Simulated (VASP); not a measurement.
# YP (Pm-3m) in VASP: further runs

Runs on YP. Level: PBE. Tasks: single point.

All numbers are computed with VASP 6.6.1; they aren't measurements. Logs are shortened: lines on timing, memory, paths and dates and some standing lists are left out, and cuts for length are marked.

**1. The cell of the first run**

The structure is cubic, space group Pm-3m (No. 221). The conventional cell has a = 3.450 Å, b = 3.450 Å, c = 3.450 Å, α = 90.00°, β = 90.00°, γ = 90.00°. Y (site symmetry m-3m) has 8 P at 2.99 Å and 6 Y at 3.45 Å within 3.9 Å. Within 3.9 Å of P (site symmetry m-3m) lie 8 Y at 2.99 Å and 6 P at 3.45 Å.

**2. Single point, PBE (20.53 Å³/atom)**

Contents of INCAR:

```
ALGO = Normal
EDIFF = 1E-6
ENCUT = 500
GGA = PE
GGA_COMPAT = F
ISIF = 2
ISMEAR = 0
LASPH = T
LCHARG = F
LREAL = F
LWAVE = F
NBANDS = 15
NELM = 120
PREC = Accurate
SIGMA = 0.05
```

Contents of KPOINTS:

```
k-points
0
Gamma
  10 10 10
```

Contents of POSCAR:

```
YP
1.0
    3.4499853776      0.0000000000      0.0000000000
    0.0000000000      3.4499853776      0.0000000000
    0.0000000000      0.0000000000      3.4499853776
Y P
1 1
Direct
    0.0000000000      0.0000000000      0.0000000000
    0.5000000000      0.5000000000      0.5000000000
```

Potentials or basis: VASP PAW PBE potentials, release 64 (Y_sv, P).

Run with:

```
$ cat potpaw_PBE.64/Y_sv/POTCAR potpaw_PBE.64/P/POTCAR > POTCAR
$ mpirun -np 1 vasp_std > vasp.out
```

OUTCAR:

```text
EDIFF = 1E-6
   ENCUT = 500
   GGA = PE
   ISIF = 2
   ISMEAR = 0
   LASPH = T
   LREAL = F
   NELM = 120
   PREC = Accurate

 ion  position               nearest neighbor table
   1  0.000  0.000  0.000-   2 2.99   2 2.99   2 2.99   2 2.99   2 2.99   2 2.99   2 2.99   2 2.99

   2  0.500  0.500  0.500-   1 2.99   1 2.99   1 2.99   1 2.99   1 2.99   1 2.99   1 2.99   1 2.99

  LATTYP: Found a simple cubic cell.
 ALAT       =     3.4499853776

  Lattice vectors:

 A1 = (   3.4499853776,   0.0000000000,   0.0000000000)
 A2 = (   0.0000000000,   3.4499853776,   0.0000000000)
 A3 = (   0.0000000000,   0.0000000000,   3.4499853776)

Analysis of symmetry for initial positions (statically):
=====================================================================
 Subroutine PRICEL returns:
 Original cell was already a primitive cell.

 Routine SETGRP: Setting up the symmetry group for a
 simple cubic supercell.

 Subroutine GETGRP returns: Found 48 space group operations
 (whereof 48 operations were pure point group operations)
 out of a pool of 48 trial point group operations.

The static configuration has the point symmetry O_h .

Analysis of symmetry for dynamics (positions and initial velocities):
=====================================================================
 Subroutine PRICEL returns:
 Original cell was already a primitive cell.

 Routine SETGRP: Setting up the symmetry group for a
 simple cubic supercell.

 Subroutine GETGRP returns: Found 48 space group operations
 (whereof 48 operations were pure point group operations)
 out of a pool of 48 trial point group operations.

The dynamic configuration has the point symmetry O_h .

 Subroutine INISYM returns: Found 48 space group operations
 (whereof 48 operations are pure point group operations),
 and found     1 'primitive' translations

----------------------------------------------------------------------------------------

                                     Primitive cell

  volume of cell :      41.0631

  direct lattice vectors                    reciprocal lattice vectors
     3.449985378  0.000000000  0.000000000     0.289856301  0.000000000  0.000000000
     0.000000000  3.449985378  0.000000000     0.000000000  0.289856301  0.000000000
     0.000000000  0.000000000  3.449985378     0.000000000  0.000000000  0.289856301

  length of vectors
     3.449985378  3.449985378  3.449985378     0.289856301  0.289856301  0.289856301

  position of ions in fractional coordinates (direct lattice)
     0.000000000  0.000000000  0.000000000
     0.500000000  0.500000000  0.500000000

  ion indices of the primitive-cell ions
   primitive index   ion index
                 1           1
                 2           2

----------------------------------------------------------------------------------------

 KPOINTS: k-points

Automatic generation of k-mesh.
 Grid dimensions read from file:
 generate k-points for:   10   10   10

 Generating k-lattice:

  Cartesian coordinates                     Fractional coordinates (reciprocal lattice)
     0.028985630  0.000000000  0.000000000     0.100000000  0.000000000  0.000000000
     0.000000000  0.028985630  0.000000000     0.000000000  0.100000000  0.000000000
     0.000000000  0.000000000  0.028985630     0.000000000  0.000000000  0.100000000

  Length of vectors
     0.028985630  0.028985630  0.028985630

  Shift w.r.t. Gamma in fractional coordinates (k-lattice)
     0.000000000  0.000000000  0.000000000

 Subroutine IBZKPT returns following result:
 ===========================================

 Found     56 irreducible k-points:

 Following reciprocal coordinates:
            Coordinates               Weight
  0.000000  0.000000  0.000000      1.000000
  0.100000  0.000000  0.000000      6.000000
  0.200000  0.000000  0.000000      6.000000
  0.300000  0.000000  0.000000      6.000000
  0.400000  0.000000  0.000000      6.000000
  0.500000  0.000000  0.000000      3.000000
[... 16 lines left out ...]
  0.200000  0.100000  0.100000     24.000000
  0.300000  0.100000  0.100000     24.000000
 [... further k-points ...]
   k-points           NKPTS =     56   k-points in BZ     NKDIM =     56   number of bands    NBANDS=     15
   number of dos      NEDOS =    301   number of ions     NIONS =      2
   total plane-waves  NPLWV =  21952
   dimension x,y,z NGX =    28 NGY =   28 NGZ =   28
   dimension x,y,z NGXF=    56 NGYF=   56 NGZF=   56
   ions per type =               1   1
   NGX,Y,Z   is equivalent  to a cutoff of  13.49, 13.49, 13.49 a.u.
   NGXF,Y,Z  is equivalent  to a cutoff of  26.98, 26.98, 26.98 a.u.
 SYSTEM =  unknown system
   PREC   = accura    normal or accurate (medium, high low for compatibility)
   ISTART =      0    job   : 0-new  1-cont  2-samecut
   ICHARG =      2    charge: 1-file 2-atom 10-const
   ISPIN  =      1    spin polarized calculation?
   LNONCOLLINEAR =      F non collinear calculations
   LSORBIT =      F    spin-orbit coupling
   LASPH  =      T    aspherical Exc in radial PAW
   ENCUT  =  500.0 eV  36.75 Ry    6.06 a.u.   6.29  6.29  6.29*2*pi/ulx,y,z
   NELM   =    120;   NELMIN=  2; NELMDL= -5     # of ELM steps
   EDIFF  = 0.1E-05   stopping-criterion for ELM
   LREAL  =      F    real-space projection
   EDIFFG = 0.1E-04   stopping-criterion for IOM
   NSW    =      0    number of steps for IOM
   IBRION =     -1    ionic relax: 0-MD 1-quasi-New 2-CG
   NFREE  =      0    steps in history (QN), initial steepest desc. (CG)
   ISIF   =      2    stress and relaxation
   ISYM   =      2    0-nonsym 1-usesym 2-fastsym
   POTIM  = 0.5000    time-step for ionic-motion
   TEBEG  =    0.0;   TEEND  =   0.0 temperature during run
   PSTRESS=    0.0 pullay stress
   NELECT =      16.0000    total number of electrons
   NUPDOWN=      -1.0000    fix difference up-down
   EMIN   =  10.00;   EMAX   =-10.00  energy-range for DOS
   EFERMI =   0.00;   METHOD = LEGACY
   ISMEAR =     0;   SIGMA  =   0.05  broadening in eV -4-tet -1-fermi 0-gaus
   EFERMI_NEDOS =   21; number of points for ismear=-14 and -15
   IALGO  =     38    algorithm
   IMIX   =      4    mixing-type and parameters
     AMIX     =   0.40;   BMIX     =  1.00
     AMIX_MAG =   1.60;   BMIX_MAG =  1.00
  volume/ion in A,a.u.               =      20.53       138.55
  Fermi-wavevector in a.u.,A,eV,Ry     =   1.195724  2.259590 19.453006  1.429756
  Thomas-Fermi vector in A             =   2.331682
   LORBIT       =      0    0 simple, 1 ext, 2 COOP (PROOUT), +10 PAW based schemes
   GGA     = PE    functional components
   LHFCALC =     F    Hartree Fock is set to
   AEXX    =    0.0000 exact exchange contribution
   IVDW    =     0    specifies the selected vdW correction
   LEPSILON=     F    determine dielectric tensor
   LRPA    =     F    only Hartree local field effects (RPA)
 non-spin polarized calculation
 Gauss-broadening in eV      SIGMA  =   0.05
  energy-cutoff  :      500.00
  volume of cell :       41.06
 maximum number of plane-waves:      1064
 NGX is ok and might be reduce to    28
   NGX = 13   NGY = 13   NGZ = 13

 number of electron      16.0000000 magnetization

 Free energy of the ion-electron system (eV)
  ---------------------------------------------------
  ext. energy  EPLUGINS =         0.00000000
  ---------------------------------------------------
  free energy    TOTEN  =       -13.99768490 eV

  energy without entropy =      -13.99530354  energy(sigma->0) =      -13.99649422

 E-fermi :   5.8944     XC(G=0): -10.6526

 val. band max:        5.8715266417   @ k =   0.5000   0.3000   0.0000
 cond. band min:       5.8990436009   @ k =   0.1000   0.1000   0.0000
 fundamental gap:      0.0275169593
 Fermi energy:         5.8943962491

 k-point     1 :       0.0000    0.0000    0.0000
  band No.  band energies     occupation
      1     -36.8384      2.00000
      2     -16.6474      2.00000
      3     -16.6474      2.00000
      4     -16.6474      2.00000
      5      -5.3845      2.00000
      6       5.0354      2.00000
      7       5.0354      2.00000
      8       6.1288      0.00000
      9       6.1288      0.00000
     10       6.1288      0.00000
     11       9.9932      0.00000
     12       9.9932      0.00000
     13       9.9932      0.00000
     14      10.2861      0.00000
     15      15.7137      0.00000

 k-point     2 :       0.1000    0.0000    0.0000
  band No.  band energies     occupation
      1     -36.8349      2.00000
      2     -16.6976      2.00000
      3     -16.6429      2.00000
      4     -16.6429      2.00000
      5      -5.2613      2.00000
      6       4.4230      2.00000
      7       5.1185      2.00000
      8       5.9908      0.00640
      9       5.9908      0.00640
     10       6.4458      0.00000
     11      10.0415      0.00000
     12      10.1560      0.00000
     13      10.1560      0.00000
     14      10.8151      0.00000
     15      15.0356      0.00000

 k-point     3 :       0.2000    0.0000    0.0000
  band No.  band energies     occupation
      1     -36.8256      2.00000
      2     -16.8261      2.00000
      3     -16.6309      2.00000
      4     -16.6309      2.00000
      5      -4.9152      2.00000
      6       3.1952      2.00000
      7       5.3553      2.00000
      8       5.6628      2.00000
      9       5.6628      2.00000
     10       7.2675      0.00000
     11      10.1735      0.00000
     12      10.5961      0.00000
     13      10.5961      0.00000
     14      11.8076      0.00000
     15      13.7270      0.00000

 k-point     4 :       0.3000    0.0000    0.0000
  band No.  band energies     occupation
      1     -36.8141      2.00000
      2     -16.9799      2.00000
      3     -16.6161      2.00000
      4     -16.6161      2.00000
      5      -4.4180      2.00000
      6       1.9298      2.00000
      7       5.3057      2.00000
      8       5.3057      2.00000
      9       5.6987      2.00000
     10       8.5176      0.00000
     11      10.3497      0.00000
     12      11.2333      0.00000
     13      11.2333      0.00000
     14      12.4592      0.00000
     15      12.5535      0.00000
[... 307 lines left out ...]
 k-point    22 :       0.1000    0.1000    0.1000
  band No.  band energies     occupation
      1     -36.8278      2.00000
      2     -16.6984      2.00000
      3     -16.6820      2.00000
      4     -16.6820      2.00000
      5      -5.0327      2.00000
      6       4.4739      2.00000
      7       4.4739      2.00000
      8       4.8575      2.00000
      9       6.8110      0.00000
     10       6.8110      0.00000
     11       9.9676      0.00000
     12       9.9676      0.00000
     13      10.2957      0.00000
     14      12.2322      0.00000
     15      15.2983      0.00000

 k-point    23 :       0.2000    0.1000    0.1000
  band No.  band energies     occupation
      1     -36.8186      2.00000
      2     -16.8145      2.00000
      3     -16.6780      2.00000
      4     -16.6694      2.00000
      5      -4.7215      2.00000
      6       3.3257      2.00000
      7       4.5117      2.00000
      8       4.9146      2.00000
      9       6.5241      0.00000
     10       7.6904      0.00000
     11       9.5007      0.00000
     12      10.5230      0.00000
     13      10.6738      0.00000
     14      13.1094      0.00000
     15      14.2817      0.00000

 k-point    24 :       0.3000    0.1000    0.1000
  band No.  band energies     occupation
      1     -36.8072      2.00000
      2     -16.9648      2.00000
      3     -16.6615      2.00000
      4     -16.6537      2.00000
      5      -4.2813      2.00000
      6       2.1154      2.00000
      7       4.4951      2.00000
      8       5.0728      2.00000
      9       6.3601      0.00000
     10       8.7486      0.00000
     11       9.3481      0.00000
     12      10.9716      0.00000
     13      11.2525      0.00000
     14      13.2284      0.00000
     15      13.3573      0.00000

 [... further k-points ...]
[... 5 lines left out ...]
  --------------------------------------------------------------------------------------
  -------------------------------------------------------------------------------------
  Total        0.4333327      0.4333327      0.4333327     -0.0000000     -0.0000000      0.0000000
  in kB       16.9075338     16.9075338     16.9075338     -0.0000000     -0.0000000      0.0000000
  external PRESSURE =      16.9075338 kB  Pullay stress =       0.0000000 kB

 VOLUME and BASIS-vectors are now :
 -----------------------------------------------------------------------------
  energy-cutoff  :      500.00
  volume of cell :       41.06
      direct lattice vectors                 reciprocal lattice vectors
     3.449985378  0.000000000  0.000000000     0.289856301  0.000000000  0.000000000
     0.000000000  3.449985378  0.000000000     0.000000000  0.289856301  0.000000000
     0.000000000  0.000000000  3.449985378     0.000000000  0.000000000  0.289856301

 POSITION                                       TOTAL-FORCE (eV/Angst)
 -----------------------------------------------------------------------------------
      0.00000      0.00000      0.00000         0.000000      0.000000      0.000000
      1.72499      1.72499      1.72499         0.000000      0.000000      0.000000
 -----------------------------------------------------------------------------------
    total drift:                               -0.000000      0.000000      0.000000

  FREE ENERGIE OF THE ION-ELECTRON SYSTEM (eV)
  ---------------------------------------------------
  free  energy   TOTEN  =       -13.9976848979 eV

  energy  without entropy=      -13.9953035413  energy(sigma->0) =      -13.99649422
```

Run time: 15 s. Hardware: 1 thread of Intel Xeon 6975P-C (Granite Rapids), shared host; peak memory 0.19 GiB.

What came out:

| Quantity | Value |
| --- | --- |
| Free energy | -13.9977 eV |
| Pressure | 1.7 GPa |
| Band gap on the k mesh | zero (bands 8 and 9 overlap by 0.47 eV) |

Caveat: semilocal functionals underestimate gaps, and a narrow one can read as zero.

**3. Single point, PBE**

This run uses another cell than the first one, of 20.95 Å³/atom.

Contents of INCAR:

```
PREC = Accurate
ENCUT = 500
EDIFF = 1E-6
ISMEAR = 0
SIGMA = 0.05
LREAL = False
LASPH = True
NELM = 120
ALGO = Normal
ISIF = 2
LWAVE = False
LCHARG = False
GGA = PE
NBANDS = 15
GGA_COMPAT = False
```

Contents of KPOINTS:

```
Automatic mesh
0
Gamma
  10 10 10
```

Contents of POSCAR:

```
YP
1.0
    3.4732967967      0.0000000000      0.0000000000
    0.0000000000      3.4732967967      0.0000000000
    0.0000000000      0.0000000000      3.4732967967
Y P
1 1
Direct
    0.0000000000      0.0000000000      0.0000000000
    0.5000000000      0.5000000000      0.5000000000
```

Potentials or basis: VASP PAW PBE potentials, release 64 (Y_sv, P).

Run with:

```
$ cat potpaw_PBE.64/Y_sv/POTCAR potpaw_PBE.64/P/POTCAR > POTCAR
$ mpirun -np 1 vasp_std > vasp.out
```

OUTCAR:

```text
PREC = Accurate
   ENCUT = 500
   EDIFF = 1E-6
   ISMEAR = 0
   LREAL = False
   LASPH = True
   NELM = 120
   ISIF = 2
   GGA = PE

 ion  position               nearest neighbor table
   1  0.000  0.000  0.000-   2 3.01   2 3.01   2 3.01   2 3.01   2 3.01   2 3.01   2 3.01   2 3.01

   2  0.500  0.500  0.500-   1 3.01   1 3.01   1 3.01   1 3.01   1 3.01   1 3.01   1 3.01   1 3.01

  LATTYP: Found a simple cubic cell.
 ALAT       =     3.4732967967

  Lattice vectors:

 A1 = (   3.4732967967,   0.0000000000,   0.0000000000)
[... 611 lines left out ...]
     11       9.1160      0.00000
     12      10.6812      0.00000
     13      10.9866      0.00000
     14      13.0181      0.00000
     15      13.0382      0.00000

 [... further k-points ...]
[... 5 lines left out ...]
  --------------------------------------------------------------------------------------
  -------------------------------------------------------------------------------------
  Total       -0.0297323     -0.0297323     -0.0297323      0.0000000      0.0000000     -0.0000000
  in kB       -1.1368785     -1.1368785     -1.1368785      0.0000000      0.0000000     -0.0000000
  external PRESSURE =      -1.1368785 kB  Pullay stress =       0.0000000 kB

 VOLUME and BASIS-vectors are now :
 -----------------------------------------------------------------------------
  energy-cutoff  :      500.00
  volume of cell :       41.90
      direct lattice vectors                 reciprocal lattice vectors
     3.473296797  0.000000000  0.000000000     0.287910898  0.000000000  0.000000000
     0.000000000  3.473296797  0.000000000     0.000000000  0.287910898  0.000000000
     0.000000000  0.000000000  3.473296797     0.000000000  0.000000000  0.287910898

 POSITION                                       TOTAL-FORCE (eV/Angst)
 -----------------------------------------------------------------------------------
      0.00000      0.00000      0.00000         0.000000      0.000000      0.000000
      1.73665      1.73665      1.73665         0.000000      0.000000      0.000000
 -----------------------------------------------------------------------------------
    total drift:                               -0.000000      0.000000      0.000000

  FREE ENERGIE OF THE ION-ELECTRON SYSTEM (eV)
  ---------------------------------------------------
  free  energy   TOTEN  =       -14.0019124364 eV

  energy  without entropy=      -13.9993391430  energy(sigma->0) =      -14.00062579
```

OSZICAR:

```text
N       E                     dE             d eps       ncg     rms          rms(c)
DAV:   1     0.442766496894E+02    0.44277E+02   -0.75241E+03  1680   0.983E+02
DAV:   2    -0.130804099332E+02   -0.57357E+02   -0.53055E+02  2233   0.195E+02
DAV:   3    -0.153803751432E+02   -0.23000E+01   -0.22776E+01  2444   0.293E+01
DAV:   4    -0.154394250084E+02   -0.59050E-01   -0.59039E-01  2026   0.459E+00
DAV:   5    -0.154405825053E+02   -0.11575E-02   -0.11575E-02  2334   0.556E-01    0.236E+01
DAV:   6    -0.140426158730E+02    0.13980E+01   -0.15167E+00  1898   0.804E+00    0.196E+01
DAV:   7    -0.140110010564E+02    0.31615E-01   -0.29562E-01  2458   0.339E+00    0.101E+01
DAV:   8    -0.140189313864E+02   -0.79303E-02   -0.11501E-01  1799   0.196E+00    0.677E-01
DAV:   9    -0.140095092094E+02    0.94222E-02   -0.55961E-02  1787   0.149E+00    0.563E-01
DAV:  10    -0.140018475989E+02    0.76616E-02   -0.83683E-03  1780   0.704E-01    0.280E-01
DAV:  11    -0.140019310429E+02   -0.83444E-04   -0.11456E-03  2094   0.252E-01    0.226E-01
DAV:  12    -0.140019190409E+02    0.12002E-04   -0.58648E-05  1885   0.610E-02    0.539E-02
DAV:  13    -0.140019141540E+02    0.48869E-05   -0.58315E-06  2135   0.193E-02    0.213E-02
DAV:  14    -0.140019129317E+02    0.12223E-05   -0.27938E-06  2097   0.965E-03    0.145E-02
DAV:  15    -0.140019124364E+02    0.49535E-06   -0.66212E-07   978   0.593E-03
   1 F= -.14001912E+02 E0= -.14000626E+02  d E =-.257329E-02
```

Run time: 15 s. Hardware: 1 thread of Intel Xeon 6975P-C (Granite Rapids), shared host; peak memory 0.19 GiB.

Results:

```yaml
Free_energy: -14.0019 eV
Pressure: -0.1 GPa
Band_gap_on_the_k_mesh: zero (bands 8 and 9 overlap by 0.45 eV)
```

Caveat: semilocal functionals underestimate gaps, and a narrow one can read as zero.

The gap in the log of VASP goes by the Fermi energy; the results here count the filled bands.